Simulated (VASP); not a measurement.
A cell of PbF2 (fluorite) near equilibrium:

```
CELL_PARAMETERS angstrom
      0.00000     2.99706     2.99706
      2.99706     0.00000     2.99706
      2.99706     2.99706     0.00000
ATOMIC_POSITIONS crystal
  Pb 0.00000 0.00000 0.00000
  F  0.25000 0.25000 0.25000
  F  0.75000 0.75000 0.75000
```

The numbers are results of PBE GGA, VASP's PBE PAW potentials (set 64) (plane waves; VASP 6.6.1), not measurements.

Unless said otherwise, spin-orbit coupling is left out, though it shifts the bands of the heavy elements here.

| run | ΔE (meV/atom) | σxx | σyy | σzz | largest shear component, with its sign (GPa) | largest force (eV/Å) | gap (eV) |
|---|---|---|---|---|---|---|---|
| as it is | 0.0 | -0.02 | -0.02 | -0.02 | 0.00 | 0.000 | 4.43 |
| after one change | 0.2 | -0.50 | -1.04 | -0.50 | 0.00 | 0.000 | 4.41 |
Stress is in GPa, positive when the cell is compressed; gaps are those on the k-mesh, and 0.00 means metallic.

Problem. What was changed between the two runs?
(A) biaxial strain of -4.0 % in the xz plane
(B) uniaxial strain of +1.0 % along y
(C) atom 3 (F) moved by 0.200 Å along y
(D) shear strain γ_xz = +0.5 %

Solution. B, uniaxial strain of +1.0 % along y

The compound is PbF2 in the fluorite structure, the β form.
